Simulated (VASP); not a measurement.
Input:

```yaml
crystal:
  lattice:
    - [3.54025, 0.00000, 0.00000]
    - [0.00000, 3.54025, 0.00000]
    - [0.00000, 0.00000, 3.54025]
  atoms:
    - { symbol: Fe, position: [0.00000, 0.94351, 0.00000], spin: 2.9 }
    - { symbol: Ni, position: [0.00000, 0.50000, 0.50000], spin: 0.6 }
    - { symbol: Ni, position: [0.50000, 0.00000, 0.50000], spin: 0.6 }
    - { symbol: Ni, position: [0.50000, 0.50000, 0.00000], spin: 0.6 }
```

Method: PBE GGA, VASP's PBE PAW potentials (set 64) (plane waves; VASP). Numerical set-up: 480 eV cut-off, 8×8×8 Γ-centred mesh, first-order Methfessel-Paxton smearing of 0.10 eV, potentials Fe Ni.

Task: Which forces act on the atoms, in eV/Å?

Result: 
| atom | Fx | Fy | Fz |
|---|---|---|---|
| Fe1 | 0.000 | 1.527 | 0.000 |
| Ni2 | 0.000 | -0.715 | 0.000 |
| Ni3 | 0.000 | -0.098 | 0.000 |
| Ni4 | 0.000 | -0.715 | 0.000 |

Task: Give the stress tensor in GPa (positive for a compressed cell).

Result: 
```
2.57  0.00  0.00
0.00  2.68  0.00
0.00  0.00  2.57
```
The pressure is its mean diagonal, 2.61 GPa.

The compound is Ni3Fe in the L1_2 structure. This cell was strained or had an atom moved on purpose.
